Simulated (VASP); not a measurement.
Method: PBE GGA, VASP's PBE PAW potentials (set 64) (plane waves; VASP).

The input files of a VASP run:

KPOINTS:
```
Automatic mesh
0
Gamma
1 1 1
0 0 0
```

### INCAR
```
SYSTEM = Mg26S28
PREC = Normal; ENCUT = 400; LREAL = Auto
LASPH = .TRUE.; ISYM = 0; NELECT = 221.0
EDIFF = 1E-5; NELM = 100; NELMIN = 4
ALGO = Fast
ISMEAR = 0; SIGMA = 0.05
GGA = PE
ISPIN = 2; NUPDOWN = 1
IBRION = 2; NSW = 60; ISIF = 2
EDIFFG = -0.03
LWAVE = .FALSE.; LCHARG = .FALSE.; LORBIT = 10
```

**POSCAR**
```
Mg26S28
1.0
  0.0000000000   8.5379150274   8.5379150274
  8.5379150274   0.0000000000   8.5379150274
  8.5379150274   8.5379150274   0.0000000000
Mg S
26 28
Direct
  0.0000000000   0.0000000000   0.0000000000
  0.0000000000   0.0000000000   0.3333330000
  0.0000000000   0.0000000000   0.6666670000
  0.0000000000   0.3333330000   0.0000000000
  0.0000000000   0.3333330000   0.3333330000
  0.0000000000   0.3333330000   0.6666670000
  0.0000000000   0.6666670000   0.0000000000
  0.0000000000   0.6666670000   0.3333330000
  0.0000000000   0.6666670000   0.6666670000
  0.3333330000   0.0000000000   0.0000000000
  0.3333330000   0.0000000000   0.3333330000
  0.3333330000   0.0000000000   0.6666670000
  0.3333330000   0.3333330000   0.0000000000
  0.3333330000   0.3333330000   0.3333330000
  0.3333330000   0.6666670000   0.0000000000
  0.3333330000   0.6666670000   0.3333330000
  0.3333330000   0.6666670000   0.6666670000
  0.6666670000   0.0000000000   0.0000000000
  0.6666670000   0.0000000000   0.3333330000
  0.6666670000   0.0000000000   0.6666670000
  0.6666670000   0.3333330000   0.0000000000
  0.6666670000   0.3333330000   0.3333330000
  0.6666670000   0.3333330000   0.6666670000
  0.6666670000   0.6666670000   0.0000000000
  0.6666670000   0.6666670000   0.3333330000
  0.6666670000   0.6666670000   0.6666670000
  0.2500000000   0.2500000000   0.2500000000
  0.2515690000   0.2473110000   0.5804890000
  0.2450110000   0.2520840000   0.9195980000
  0.2500000000   0.5833330000   0.2500000000
  0.2534820000   0.5795090000   0.5840420000
  0.2500000000   0.5833330000   0.9166670000
  0.2500000000   0.9166670000   0.2500000000
  0.2500000000   0.9166670000   0.5833330000
  0.2500000000   0.9166670000   0.9166670000
  0.5833330000   0.2500000000   0.2500000000
  0.5838630000   0.2524120000   0.5770300000
  0.5833330000   0.2500000000   0.9166670000
  0.5833330000   0.5833330000   0.2500000000
  0.5833330000   0.5833330000   0.5833330000
  0.3312510000   0.3321170000   0.6643740000
  0.5833330000   0.5833330000   0.9166670000
  0.5833330000   0.9166670000   0.2500000000
  0.5833330000   0.9166670000   0.5833330000
  0.5833330000   0.9166670000   0.9166670000
  0.9166670000   0.2500000000   0.2500000000
  0.9166670000   0.2500000000   0.5833330000
  0.9166670000   0.2500000000   0.9166670000
  0.9166670000   0.5833330000   0.2500000000
  0.9166670000   0.5833330000   0.5833330000
  0.9166670000   0.5833330000   0.9166670000
  0.9166670000   0.9166670000   0.2500000000
  0.9166670000   0.9166670000   0.5833330000
  0.9166670000   0.9166670000   0.9166670000
```

POTCAR, in this order: Mg S (PBE.64 set). Program: vasp_gam. The INCAR's line for the spin-polarised start is left out here.

What VASP printed:

File OSZICAR:
```
...
RMM:   3    -0.221448189253E+03   -0.13126E-03   -0.14211E-03   557   0.932E-02    0.830E-02
RMM:   4    -0.221448202001E+03   -0.12748E-04   -0.26122E-04   594   0.402E-02    0.857E-02
RMM:   5    -0.221448192461E+03    0.95405E-05   -0.36117E-05   388   0.166E-02
  35 F= -.22144819E+03 E0= -.22144819E+03  d E =-.329859E-02  mag=     1.0000
       N       E                     dE             d eps       ncg     rms          rms(c)
DAV:   1    -0.221447419829E+03    0.78217E-03   -0.63402E-01   552   0.157E+00    0.598E-01
RMM:   2    -0.221450406849E+03   -0.29870E-02   -0.34258E-02   552   0.445E-01    0.975E-02
RMM:   3    -0.221450961465E+03   -0.55462E-03   -0.58659E-03   559   0.196E-01    0.169E-01
RMM:   4    -0.221451019053E+03   -0.57588E-04   -0.11102E-03   598   0.841E-02    0.171E-01
RMM:   5    -0.221450953213E+03    0.65840E-04   -0.16187E-04   553   0.357E-02    0.109E-01
RMM:   6    -0.221450966878E+03   -0.13665E-04   -0.60988E-04   577   0.410E-02    0.566E-02
RMM:   7    -0.221450953447E+03    0.13431E-04   -0.42581E-05   412   0.172E-02    0.451E-02
RMM:   8    -0.221450930825E+03    0.22622E-04   -0.11178E-04   547   0.168E-02    0.913E-03
RMM:   9    -0.221450930756E+03    0.69496E-07   -0.93237E-06   331   0.810E-03
  36 F= -.22145093E+03 E0= -.22145093E+03  d E =-.273829E-02  mag=     1.0000
       N       E                     dE             d eps       ncg     rms          rms(c)
DAV:   1    -0.221450199528E+03    0.73130E-03   -0.24209E-01   552   0.970E-01    0.361E-01
RMM:   2    -0.221451374424E+03   -0.11749E-02   -0.13107E-02   552   0.276E-01    0.610E-02
RMM:   3    -0.221451570034E+03   -0.19561E-03   -0.21329E-03   557   0.120E-01    0.106E-01
RMM:   4    -0.221451589456E+03   -0.19421E-04   -0.41523E-04   598   0.515E-02    0.108E-01
RMM:   5    -0.221451562302E+03    0.27153E-04   -0.61859E-05   515   0.218E-02    0.675E-02
RMM:   6    -0.221451566957E+03   -0.46543E-05   -0.23151E-04   568   0.252E-02    0.362E-02
RMM:   7    -0.221451561551E+03    0.54053E-05   -0.17681E-05   343   0.111E-02
  37 F= -.22145156E+03 E0= -.22145156E+03  d E =-.336909E-02  mag=     1.0000
       N       E                     dE             d eps       ncg     rms          rms(c)
DAV:   1    -0.221451342856E+03    0.22410E-03   -0.36643E-02   592   0.379E-01    0.140E-01
RMM:   2    -0.221451534528E+03   -0.19167E-03   -0.21098E-03   552   0.110E-01    0.252E-02
RMM:   3    -0.221451563992E+03   -0.29464E-04   -0.32823E-04   555   0.472E-02    0.436E-02
RMM:   4    -0.221451566419E+03   -0.24264E-05   -0.62653E-05   485   0.204E-02
  38 F= -.22145157E+03 E0= -.22145157E+03  d E =-.337396E-02  mag=     1.0000
       N       E                     dE             d eps       ncg     rms          rms(c)
DAV:   1    -0.221450050050E+03    0.15139E-02   -0.62391E-01   552   0.155E+00    0.555E-01
RMM:   2    -0.221452993244E+03   -0.29432E-02   -0.32478E-02   552   0.434E-01    0.101E-01
RMM:   3    -0.221453480152E+03   -0.48691E-03   -0.53515E-03   558   0.188E-01    0.174E-01
RMM:   4    -0.221453525345E+03   -0.45192E-04   -0.98091E-04   588   0.805E-02    0.171E-01
RMM:   5    -0.221453459629E+03    0.65715E-04   -0.16172E-04   552   0.353E-02    0.113E-01
RMM:   6    -0.221453450620E+03    0.90096E-05   -0.43803E-04   560   0.357E-02    0.314E-02
RMM:   7    -0.221453446814E+03    0.38061E-05   -0.38059E-05   422   0.164E-02
  39 F= -.22145345E+03 E0= -.22145345E+03  d E =-.188039E-02  mag=     1.0000
       N       E                     dE             d eps       ncg     rms          rms(c)
DAV:   1    -0.221447050278E+03    0.64003E-02   -0.11523E+00   552   0.211E+00    0.780E-01
RMM:   2    -0.221452590873E+03   -0.55406E-02   -0.61550E-02   552   0.595E-01    0.133E-01
RMM:   3    -0.221453534021E+03   -0.94315E-03   -0.10202E-02   558   0.258E-01    0.229E-01
RMM:   4    -0.221453625206E+03   -0.91185E-04   -0.18803E-03   590   0.111E-01    0.228E-01
RMM:   5    -0.221453511036E+03    0.11417E-03   -0.29423E-04   554   0.482E-02    0.158E-01
RMM:   6    -0.221453477132E+03    0.33904E-04   -0.77437E-04   560   0.476E-02    0.367E-02
RMM:   7    -0.221453476835E+03    0.29703E-06   -0.73540E-05   488   0.222E-02
  40 F= -.22145348E+03 E0= -.22145348E+03  d E =-.191042E-02  mag=     1.0000
       N       E                     dE             d eps       ncg     rms          rms(c)
DAV:   1    -0.221453166015E+03    0.31112E-03   -0.11893E-01   552   0.673E-01    0.246E-01
RMM:   2    -0.221453698502E+03   -0.53249E-03   -0.59004E-03   552   0.186E-01    0.409E-02
RMM:   3    -0.221453785437E+03   -0.86935E-04   -0.97927E-04   558   0.801E-02    0.689E-02
RMM:   4    -0.221453794227E+03   -0.87903E-05   -0.18313E-04   585   0.343E-02    0.697E-02
RMM:   5    -0.221453784358E+03    0.98697E-05   -0.25870E-05   357   0.144E-02
  41 F= -.22145378E+03 E0= -.22145378E+03  d E =-.221794E-02  mag=     1.0000
       N       E                     dE             d eps       ncg     rms          rms(c)
DAV:   1    -0.221451971718E+03    0.18225E-02   -0.59176E-01   552   0.150E+00    0.567E-01
RMM:   2    -0.221454855369E+03   -0.28837E-02   -0.31555E-02   552   0.422E-01    0.101E-01
RMM:   3    -0.221455348420E+03   -0.49305E-03   -0.52550E-03   556   0.183E-01    0.163E-01
RMM:   4    -0.221455400851E+03   -0.52430E-04   -0.10093E-03   599   0.793E-02    0.166E-01
RMM:   5    -0.221455354306E+03    0.46545E-04   -0.13127E-04   548   0.329E-02    0.130E-01
RMM:   6    -0.221455314275E+03    0.40031E-04   -0.44922E-04   575   0.353E-02    0.248E-02
RMM:   7    -0.221455318918E+03   -0.46430E-05   -0.46986E-05   433   0.162E-02
  42 F= -.22145532E+03 E0= -.22145532E+03  d E =-.153456E-02  mag=     1.0000
       N       E                     dE             d eps       ncg     rms          rms(c)
DAV:   1    -0.221453024500E+03    0.22898E-02   -0.41696E-01   552   0.126E+00    0.473E-01
RMM:   2    -0.221455073403E+03   -0.20489E-02   -0.22596E-02   552   0.357E-01    0.875E-02
RMM:   3    -0.221455437275E+03   -0.36387E-03   -0.38148E-03   556   0.156E-01    0.141E-01
RMM:   4    -0.221455476060E+03   -0.38785E-04   -0.73115E-04   601   0.676E-02    0.142E-01
RMM:   5    -0.221455441903E+03    0.34157E-04   -0.95891E-05   521   0.280E-02    0.109E-01
RMM:   6    -0.221455420519E+03    0.21384E-04   -0.34009E-04   568   0.309E-02    0.235E-02
RMM:   7    -0.221455422482E+03   -0.19629E-05   -0.34386E-05   407   0.142E-02
  43 F= -.22145542E+03 E0= -.22145542E+03  d E =-.163812E-02  mag=     1.0000
       N       E                     dE             d eps       ncg     rms          rms(c)
DAV:   1    -0.221453432045E+03    0.19885E-02   -0.52461E-01   552   0.141E+00    0.557E-01
RMM:   2    -0.221456083609E+03   -0.26516E-02   -0.29604E-02   552   0.404E-01    0.981E-02
RMM:   3    -0.221456524989E+03   -0.44138E-03   -0.47724E-03   555   0.176E-01    0.171E-01
RMM:   4    -0.221456590632E+03   -0.65643E-04   -0.96342E-04   603   0.762E-02    0.177E-01
RMM:   5    -0.221456493673E+03    0.96959E-04   -0.37421E-04   552   0.405E-02    0.476E-02
RMM:   6    -0.221456587358E+03   -0.93685E-04   -0.55792E-04   560   0.385E-02    0.961E-02
RMM:   7    -0.221456535307E+03    0.52051E-04   -0.54307E-05   452   0.183E-02    0.592E-02
RMM:   8    -0.221456501774E+03    0.33533E-04   -0.19145E-04   566   0.215E-02    0.551E-03
RMM:   9    -0.221456502931E+03   -0.11577E-05   -0.15267E-05   331   0.110E-02
  44 F= -.22145650E+03 E0= -.22145650E+03  d E =-.108045E-02  mag=     1.0000
       N       E                     dE             d eps       ncg     rms          rms(c)
DAV:   1    -0.221456491012E+03    0.10761E-04   -0.17255E-03   624   0.814E-02    0.314E-02
RMM:   2    -0.221456498651E+03   -0.76391E-05   -0.98931E-05   549   0.230E-02    0.588E-03
RMM:   3    -0.221456500508E+03   -0.18565E-05   -0.18565E-05   320   0.106E-02    0.845E-03
RMM:   4    -0.221456500712E+03   -0.20361E-06   -0.31745E-06   282   0.448E-03
  45 F= -.22145650E+03 E0= -.22145650E+03  d E =-.107823E-02  mag=     1.0000
```

File OUTCAR:
```
------------------------ aborting loop because EDIFF is reached ----------------------------------------
  FORCE on cell =-STRESS in cart. coord.  units (eV):
  Direction    XX          YY          ZZ          XY          YZ          ZX
  --------------------------------------------------------------------------------------
  Total       12.8402841     13.4289990     13.1733899     -0.7354342      0.9741801     -0.6050924
  in kB       16.5272172     17.2849745     16.9559703     -0.9466053      1.2539042     -0.7788374
  external PRESSURE =      16.9227207 kB  Pullay stress =       0.0000000 kB
  volume of cell :     1244.76
      direct lattice vectors                 reciprocal lattice vectors
     0.000000000  8.537915027  8.537915027    -0.058562307  0.058562307  0.058562307
     8.537915027  0.000000000  8.537915027     0.058562307 -0.058562307  0.058562307
     8.537915027  8.537915027  0.000000000     0.058562307  0.058562307 -0.058562307
 POSITION                                       TOTAL-FORCE (eV/Angst)
 -----------------------------------------------------------------------------------
     17.05954      8.54847      8.56135         0.009520     -0.001747     -0.007865
     11.38860      2.88106      8.52697        -0.009393     -0.000813      0.002972
     14.18344      5.68052      8.51685        -0.004793     -0.002603      0.005318
     11.35386      8.56305      2.86552        -0.006324     -0.003694     -0.003717
      5.64932      2.88370      2.82821         0.013818     -0.007692      0.001317
      8.52398      5.69055      2.84082         0.001034      0.001533     -0.000331
     14.21049      8.55187      5.69586         0.007464      0.008064     -0.013843
      8.52305      2.84931      5.69208         0.000322      0.008111     -0.006504
     11.33530     14.25674     14.10665        -0.027535      0.010525      0.002127
      8.52731     11.36758      2.88444        -0.005824      0.006943     -0.001684
     11.36188      5.71362     11.40169        -0.007747     -0.001526      0.007807
     14.23024      8.55629     11.38632        -0.001113      0.002407     -0.003750
     11.31984     11.40270      5.66765        -0.004432      0.002298      0.002996
      5.67337      5.74802      5.66201         0.006919      0.000378      0.009043
      5.68603      2.88920      8.51906         0.001980     -0.005708      0.001144
      8.46143      5.64926      8.63855        -0.006333      0.010359     -0.000911
     11.44818      8.66483      8.62985        -0.017812     -0.001315      0.010264
     17.04672     14.24303     14.23387         0.009953     -0.006818     -0.002694
     11.38068      8.56731     14.23080        -0.001883     -0.010046     -0.002653
      5.71644     11.35882      5.74425         0.009297     -0.003349      0.000241
      2.82622      5.72052      8.52715         0.008737     -0.006684     -0.001831
      5.69923      8.63533      8.49175         0.005921     -0.008037     -0.007414
      8.44507     11.37757      8.48254         0.003495     -0.001983     -0.005699
      5.69226      5.70274     11.38317         0.000421      0.005054     -0.004816
      8.51240      8.56980     11.37795         0.002394     -0.003509      0.000102
     11.38909     11.38132     11.37473        -0.005226      0.002924     -0.005092
      4.23570      4.29341      4.28325         0.009600     -0.002165     -0.003210
      7.01945      7.03241      4.13559        -0.010114      0.000601     -0.001458
     10.00035     10.01502      4.21270         0.020931      0.010201     -0.004369
      7.10708      4.31174      7.09789         0.003282     -0.010179      0.004566
     10.22438      6.89543      7.42119        -0.005876      0.001905     -0.011959
     12.79458     10.00949      7.10254         0.001769     -0.015994      0.000241
      9.94883      4.26880      9.99350         0.000026     -0.001522      0.001173
     12.78505      7.12570      9.97049         0.011010     -0.003281      0.009232
     15.62507      9.99971      9.94248         0.005175     -0.005762      0.001446
      4.25080      7.14325      7.11935         0.000587     -0.001845      0.003448
      7.08651      9.98900      7.12103        -0.020244      0.001969     -0.002005
      9.93515     12.83797      7.12258         0.007265     -0.008326      0.004658
      7.07845      7.15288      9.96389        -0.004045      0.001789      0.000044
      9.92616     10.00819      9.96319        -0.004193      0.002930     -0.002088
      9.25315      7.62979      5.66083         0.005735      0.003274      0.028113
     12.79682     12.82856      9.95199         0.000314      0.008334     -0.014089
      9.92931      7.15064     12.81329         0.002359      0.003681      0.005034
     12.79981      9.97724     12.79593        -0.009888      0.005996      0.012023
     15.63364     12.82441     12.80436        -0.008692      0.000895      0.003737
      4.23719      9.98139      9.96004         0.003246     -0.005694     -0.002032
      7.08488     12.82293      9.94281        -0.005690      0.005947      0.007060
      9.95242     15.66115      9.96117         0.008327     -0.004643     -0.013729
      7.07923      9.98756     12.80692         0.001250      0.002963     -0.003330
      9.93823     12.75365     12.76829        -0.008239      0.004684      0.011249
     12.82998     15.67519     12.78176        -0.000645      0.012672      0.012205
      9.93846      9.97605     15.66589        -0.002096     -0.000722     -0.009542
     12.76472     12.83171     15.59110         0.007818      0.003758     -0.003674
     15.62613     15.67640     15.66566         0.008167     -0.004535     -0.007271
 -----------------------------------------------------------------------------------
    total drift:                               -0.057048      0.031214     -0.030915
  FREE ENERGIE OF THE ION-ELECTRON SYSTEM (eV)
  ---------------------------------------------------
  free  energy   TOTEN  =      -221.4565007115 eV

  energy  without entropy=     -221.4565007115  energy(sigma->0) =     -221.45650071

 total charge

# of ion       s       p       d       tot
------------------------------------------
    1        0.159   0.143   0.038   0.340
    2        0.158   0.142   0.038   0.338
    3        0.158   0.141   0.037   0.337
    4        0.161   0.146   0.040   0.346
    5        0.159   0.142   0.038   0.338
    6        0.160   0.146   0.040   0.347
    7        0.159   0.144   0.038   0.342
    8        0.159   0.144   0.038   0.342
    9        0.153   0.144   0.042   0.338
   10        0.162   0.146   0.039   0.348
   11        0.159   0.143   0.038   0.341
   12        0.163   0.147   0.040   0.350
   13        0.161   0.146   0.039   0.346
   14        0.161   0.145   0.039   0.345
   15        0.161   0.145   0.039   0.344
   16        0.163   0.147   0.039   0.349
   17        0.165   0.149   0.040   0.354
   18        0.159   0.143   0.038   0.340
   19        0.159   0.143   0.038   0.339
   20        0.162   0.146   0.039   0.348
   21        0.160   0.145   0.039   0.343
   22        0.162   0.146   0.039   0.347
   23        0.162   0.147   0.040   0.349
   24        0.161   0.146   0.039   0.347
   25        0.159   0.143   0.038   0.340
   26        0.162   0.148   0.040   0.349
   27        1.306   2.514   0.000   3.820
   28        1.323   2.465   0.000   3.788
   29        1.322   2.462   0.000   3.784
   30        1.304   2.516   0.000   3.820
...
```
(Selected blocks of OUTCAR.)

File CONTCAR:
```
Mg26S28
   1.00000000000000
     0.0000000000000000    8.5379150274000004    8.5379150274000004
     8.5379150274000004    0.0000000000000000    8.5379150274000004
     8.5379150274000004    8.5379150274000004    0.0000000000000000
  Mg              S
    26    28
Direct
     0.0029446297454267    0.9997997912540910    0.9982920894679660
     0.0011377500497668    0.9975799774215105    0.3363056669029315
     0.0008156956388132    0.9967167202839529    0.6645128481799440
     0.0043752863208296    0.3312478875708946    0.9985681826194859
     0.0036654928684352    0.3275875375672723    0.3340865341381776
     0.0004326907806990    0.3322973682922924    0.6660706177961419
     0.0021804851987447    0.6649443363210421    0.9994541875096991
     0.0010738315090527    0.6656086922856210    0.3326502468006786
     0.9972043658897142    0.6550314677296225    0.6726108178283868
     0.3352522159800285    0.0025867015662980    0.9961715083828271
     0.3369342089745964    0.9984847413438729    0.3322712380438426
     0.3345292554210209    0.9990885139044405    0.6676227901158327
     0.3367633382954321    0.3270584528081533    0.9987734738073551
     0.3359519377904976    0.3272085274020250    0.3372828775250721
     0.3351071656405546    0.6626842828285959    0.0032892625212643
     0.3412056838938258    0.6705806269054785    0.3204611557922813
     0.3423842465077651    0.6683832519220413    0.6724802349008828
     0.6693771363209040    0.9977591380142019    0.9988318714252021
     0.6686311685315199    0.9981461458454852    0.3348113792594279
     0.6668274476769196    0.0059661054377378    0.6635699260295206
     0.6688663299323352    0.3298733662299232    0.0011468609708119
     0.6692415042812255    0.3253513429125882    0.3421687582774025
     0.6684912007879005    0.3250232876458194    0.6641021575368155
     0.6672386274500177    0.6660110462239901    0.0006930745486420
     0.6696807068828707    0.6629576999952991    0.3340534956003766
     0.6656754284228024    0.6665857548363359    0.6673570963569462
     0.2542165615151428    0.2474573930884111    0.2486478869351308
     0.2429486146050962    0.2414303946949039    0.5807197861215518
     0.2475641440843067    0.2458466206321516    0.9254410324453017
     0.2519677041904545    0.5793704786501388    0.2530436489999449
     0.2396508063878494    0.6295526417198888    0.5679734757618379
     0.2528404874077255    0.5790422970072672    0.9195175042407308
     0.2526063640704139    0.9178780932643109    0.2473748026951926
     0.2524703134596584    0.9153190620457082    0.5821248385850027
     0.2528205252172713    0.9116883703341616    0.9183913464071742
     0.5863143011983990    0.2475373640172259    0.2503364173517952
     0.5870005149495350    0.2470476457641723    0.5829567557221047
     0.5871106686110313    0.2471187765887584    0.9165320982841146
     0.5878672609311719    0.5791495488008684    0.2499116261760370
     0.5882709504469374    0.5786634898484410    0.5839343761766491
     0.2364436633909364    0.4265789599774539    0.6571928313305778
     0.5846704709674484    0.5809530713518209    0.9178697953751688
     0.5876509938176924    0.9131012315471394    0.2498652443165157
     0.5840632844472691    0.9146549161305623    0.5845174951926141
     0.5853380981293687    0.9143678989565505    0.9167158943186233
     0.9196763567390037    0.2468891477475443    0.2493902740832699
     0.9183071404193268    0.2462406628415068    0.5835734248146831
     0.9176656529185636    0.2490321750623850    0.9166407486526950
     0.9203215706826126    0.5796836181066162    0.2494679540885536
     0.9126175355944962    0.5828629781286904    0.5811484008948541
     0.9151518339396478    0.5819072483767805    0.9207990719722259
     0.9196317731229858    0.9152291018374961    0.2488089430805240
     0.9169739961114260    0.9091276423964975    0.5859348210293627
     0.9203605818525280    0.9144734065339525    0.9157311526098467
```

The cell is charged, with a uniform compensating background. The supercell is sampled at Γ alone, which is coarse: total energies, pressure and levels can be off, energies of defects by several tenths of an eV. The run has a spin-polarised start.

The cell is a supercell with a defect, built from a database entry that may be metastable or hypothetical: S_Mg, charge -1.
